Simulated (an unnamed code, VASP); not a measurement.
# Mo2N in two plane-wave programs

Aim: how closely do two programs agree when they are given the same cell, functional and k mesh? The cell is taken from a series of runs on this material, whose earlier steps may have relaxed, scaled, displaced or heated it; both programs get it as it stands.

Method: plane waves, with VASP 6.6.1 beside it; PBE, in the unnamed code.

**1. Starting point**

The cell holds 3 atoms: 1 N and 2 Mo. Its edges and angles: a = 2.885 Å, b = 2.885 Å, c = 28.600 Å, α = 90.0°, β = 90.0°, γ = 120.0°. Vacuum lies along c.

**2. The unnamed code: zone-centre phonons, PBE**

The unnamed code runs on its PAW soft_1 files.

Second derivatives magnify differences that forces hide, and they need a tight electronic threshold.

input.yaml

```yaml
crystal:
  lattice:
    - [2.8851798055, 0.0, 0.0]
    - [-1.4425899027, 2.4986390061, 0.0]
    - [0.0, 0.0, 28.6]
  atoms:
    - { symbol: "N", position: [0.0, 0.0, 0.3496503497] }
    - { symbol: Mo, position: [0.3333333333, 0.6666666667, 0.3952452428] }
    - { symbol: Mo, position: [0.6666666667, 0.3333333333, 0.3040554565] }
  periodic: [true, true, false]
kpoints:
  mp_grid: { grid: [18, 18, 1] }
hamiltonian:
  xc: pbe
  pseudopotentials: { kind: paw, paw: { folder: soft_1 } }
scf:
  occupations: { method: methfessel_paxton, width: 0.2 }
output:
  eigenvalues: true
phonons:
  method: dfpt
```

Command:

```sh
$ dft run input.yaml --threads 4 --pin off --max-ram 16384MiB --backend cpu --events-out ev --progress --plain --runs-dir out
```

Numbers of over 12 decimals in the logs are rounded to 6 here.

Output:

```text
Warning: crystal.symmetry: narrowed to the stabiliser of the run's FFT grids — unitary ops 12 → 6. A phonons.method: dfpt run fills in the rows of the dynamical matrix that it does not solve by its symmetry operations, which is exact only for operations that map its FFT grids onto themselves: filled in by any other, the frequencies could depend on the order in which like atoms are typed, or, by more than the grids' own error, on where the crystal sits among the grids' points. Excluded: 6 operations. The run can therefore solve more perturbations, solve them on more k-points, or both, and cost more. [rest of the remark cut]
Engine: dft, aarch64-unknown-linux-gnu
Pseudopotentials: kind: paw
Pseudopotential: N, paw, valence charge 5, recommended cutoff 420 eV (normal), soft_1/N.paw
Pseudopotential: Mo, paw, valence charge 14, recommended cutoff 420 eV (normal), soft_1/Mo.paw
Functional definition: PBE
  parameter kappa = 0.804
  parameter beta = 0.066725
  exchange = pbe_x(kappa = kappa, mu = beta*pi^2/3)
  correlation = pbe_c(beta = beta)
Crystal: 3 atoms, lattice volume = 206.178 Å³
Basis set: ecut = 420 eV, 4019 PW (Γ), exchange–correlation on 40×40×384 points (8 copies of the dense FFT grid, shifted against one another)
Bands: 21, of which v1, the nominal top of the filled ones, is band 17 counted from 1 (16 counted from 0)
Symmetry: 12 space group operations
k-points: 91 of 324 (irreducible under 2 space group operations, time reversal used)
Non-local potential: N, projectors of the file, l = 0: 2, l = 1: 2, l = 2: 1
Non-local potential: Mo, projectors of the file, l = 0: 3, l = 1: 2, l = 2: 2, l = 3: 1
PAW form: soft (Blöchl's): semilocal exchange-correlation on the pseudo side does not see the compensation charge
PAW one-centre angular grid: N, 110 points (default); XC on 64 Gauss nodes
PAW one-centre angular grid: Mo, 590 points (default); XC on 64 Gauss nodes
Initial density: superposition of atomic densities (neutral atoms: chi_scale 0, normalization atom)
Initial wavefunctions: pseudopotential atomic-orbital guess
Functional: x = pbe(κ = 0.804, μ = 0.219515), c = pbe(β = 0.066725)
SCF iter   1: F=—  HF=-10297.638230 eV  |F-HF|=—  |Δ(HF+E_count)|=         —  Δρ=7.50e-2  dr2=1.63e1  ethr=3.10e-3  ⟨swp⟩=12.2  Hψ=33826  notcnv=0
automatic band count: the SCF goes on with 25 bands, as 21 were too few: they end inside the smearing window of the response
preconditioner: auto → LDOS  [metal: Δε(μ)=0.093 eV  Ē_g=9.750 eV  σ=0.200 eV  W_gap=0.35  n_scr=18 (ndim 8)  ℏωp=10.7 eV  f_vac=0.739  D(μ)=1.65/eV (n_scr^D=10)  β→1.0]
SCF iter   2: F=—  HF=-10296.820475 eV  |F-HF|=—  |Δ(HF+E_count)|=   8.18e-1  S|Δr|=    0.00e0  Δρ=7.81e-2  dr2=1.62e1  ethr=3.10e-3  ⟨swp⟩=5.5  Hψ=8071  notcnv=0  defer=183
SCF iter   3: F=—  HF=-10293.894657 eV  |F-HF|=—  |Δ(HF+E_count)|=    2.93e0  S|Δr|=    0.00e0  Δρ=8.91e-3  dr2=2.51e-1  ethr=3.10e-3  ⟨swp⟩=4.5  Hψ=6805  notcnv=0  defer=149
SCF iter   4: F=—  HF=-10293.857287 eV  |F-HF|=—  |Δ(HF+E_count)|=   3.74e-2  S|Δr|=    0.00e0  Δρ=2.60e-3  dr2=2.29e-2  ethr=7.61e-4  ⟨swp⟩=3.6  Hψ=5542  notcnv=0  defer=156
SCF iter   5: F=—  HF=-10293.852814 eV  |F-HF|=—  |Δ(HF+E_count)|=   4.47e-3  S|Δr|=    0.00e0  Δρ=1.06e-3  dr2=2.55e-3  ethr=6.94e-5  ⟨swp⟩=3.8  Hψ=4629  notcnv=0  defer=156
SCF iter   6: F=—  HF=-10293.852547 eV  |F-HF|=—  |Δ(HF+E_count)|=   2.67e-4  S|Δr|=    0.00e0  Δρ=2.19e-4  dr2=1.31e-4  ethr=7.72e-6  ⟨swp⟩=3.8  Hψ=4556  notcnv=0  defer=156
SCF iter   7: F=—  HF=-10293.852611 eV  |F-HF|=—  |Δ(HF+E_count)|=   6.36e-5  S|Δr|=    0.00e0  Δρ=5.87e-5  dr2=9.41e-6  ethr=3.96e-7  ⟨swp⟩=3.8  Hψ=4613  notcnv=0  defer=156
SCF iter   8: F=—  HF=-10293.852610 eV  |F-HF|=—  |Δ(HF+E_count)|=   2.83e-7  S|Δr|=    0.00e0  Δρ=1.64e-5  dr2=5.54e-7  ethr=2.85e-8  ⟨swp⟩=3.8  Hψ=4883  notcnv=0  defer=156
SCF iter   9: F=—  HF=-10293.852760 eV  |F-HF|=—  |Δ(HF+E_count)|=   1.50e-4  S|Δr|=    0.00e0  Δρ=4.55e-6  dr2=8.85e-8  ethr=1.68e-9  ⟨swp⟩=4.1  Hψ=5307  notcnv=0  defer=156
SCF iter  10: F=—  HF=-10293.852760 eV  |F-HF|=—  |Δ(HF+E_count)|=   1.20e-7  S|Δr|=    0.00e0  Δρ=6.52e-7  dr2=2.50e-9  ethr=2.68e-10  ⟨swp⟩=3.5  Hψ=3851  notcnv=0  defer=156
SCF iter  11: F=—  HF=-10293.852760 eV  |F-HF|=—  |Δ(HF+E_count)|=   1.03e-8  S|Δr|=    0.00e0  Δρ=2.30e-7  dr2=1.38e-10  ethr=7.59e-12  ⟨swp⟩=4.0  Hψ=4991  notcnv=0  defer=156
SCF iter  12: F=-10293.852760 eV  HF=-10293.852760 eV  |F-HF|=1.02e-10  |Δ(HF+E_count)|=   2.10e-9  S|Δr|=    0.00e0  Δρ=5.39e-8  dr2=5.76e-12  ethr=1.00e-12  ⟨swp⟩=23.5  Hψ=23322  notcnv=0
SCF 1 converged in 12 iterations: F = -10293.852760 eV  dr2 = 5.76e-12
  greatest PAW one-centre occupation: 0.999 electrons in one spin orbital (limit 2), on the Mo atom at site 2 (counted from 0), in its partial waves of l = 0
DFPT response loops at Γ: preconditioner auto → none (partly filled bands, converged f_vac=0.745); β = 0.50; Broyden in place of MSR1
SCF converged after 12 iterations
Stability not checked: this state was not tested for a lower state beside it, because cold or Methfessel-Paxton smearing, or corrected tetrahedra, fill the levels in a way that the test cannot read (fill_not_monotonic; see scf.lower_state_search)
Free energy (F): -10293.852760 eV
Harris-Foulkes:  -10293.852760 eV  (|F-HF|=1.02e-10)
Internal energy: -10293.850150 eV  (E = F + TS)
E sigma→0 (E₀):  -10293.852107 eV
Entropy (-TS):   -0.002610 eV (-0.870 meV/atom)
Fermi energy:    -4.941948 eV
Step filling:    the computed levels leave a gap of 0.0000 eV = 0.0 smearing widths at the electron count; against every level under it full and every level over it empty, smearing changes F+E_penalty+E_count by +0.054 meV and its σ→0 estimate by +0.706 meV
--- Per-component energies (eV) ---
  E_band       = -926.996869
  E_kinetic    = 968.907440
  E_local      = -79278.226039  (includes V_loc(G=0)·N_el)
  E_nonlocal   = 333.162979
  E_hartree    = 38949.221614
  E_xc         = -408.455667
  E_vxc        = -510.209111  (∫ρ·V_xc dr)
  E_paw        = -6551.513765  (= ΣΔE_a)
  E_vpaw       = -339.076410  (= ΣTr[D̂ρ^β])
  E_aug_tail   = 0.000989  (compensation charges beyond the density's cutoff)
  E_ewald      = 35693.052299
  E_smearing   = -0.002610  (= −TS)
  E_closure    = -0.000000  (closes the sum)
  Σ components = -10293.852760   (vs F -10293.852760, Δ=0.00e0)
--- Band table (eV; the first three rows and the last of 91) ---
  k-point 0: bands = [... 13 lower, -6.2533, -6.2533, -6.0769, -5.7824, -4.7784, -4.5705, -4.5705, -4.4629, ... 4 higher]
  k-point 1: bands = [... 13 lower, -6.4639, -6.1652, -5.9969, -5.8970, -5.0575, -4.7600, -4.5528, -4.2371, ... 4 higher]
  k-point 2: bands = [... 13 lower, -6.8874, -6.2497, -5.9067, -5.8276, -5.0245, -4.8931, -4.5970, -3.9919, ... 4 higher]
  k-point 90: bands = [... 13 lower, -6.8801, -6.4941, -5.9605, -4.6642, -3.8027, -3.2692, -2.7563, -1.9675, ... 4 higher]
  ° read free of the cell's end (the report's vacuum.weakly_bound_levels)
--- Phonons (Γ-DFPT): 6 representative perturbations + reference, on 91 of 324 k-points (Σ response iterations 32) ---
  ASR residual: 4.792e-5 → 0.000e0 eV/Å²; symmetrization residual: 9.027e-6 eV/Å²
  The last average, over the group as it would stand without the narrowing to the FFT grids, took up to 2.997e-7 eV/Å² of the zone centre's force constants
  ASR residual per site (eV/Å²): 4.79e-5 1.58e-5 1.53e-5
  Γ frequencies (cm⁻¹): 0.00 0.00 0.00 120.47 120.47 176.87 176.87 204.26 613.50
  non-analytic LO–TO correction: not included (Born effective charges unavailable; polar crystals: no LO–TO splitting at Γ)
```

The job ended after 92 s (4 threads of Arm Neoverse V1, shared host; peak memory 1.4 GiB).

Reading the cycles: dr2 is the Hartree energy of the density residual (eV), the measure of convergence; HF is the Harris–Foulkes estimate of the energy, which meets the free energy F at convergence.

(Continued in part 2 of 2.)

[Lines on the potential files, build, host, timing and source positions are cut from VASP's logs without a mark.]

[Logs are printed without paths, hosts, clocks, repeated set-up lines and the standing remarks that a program may print on its own settings, such as how far it seeks lower states.]

[Hosts, paths, dates, database ids (printed as entryN), source tags and the programs' standing remarks are cut or masked in the printed files.]

[VASP runs that did not converge can be left out without a line of their own.]
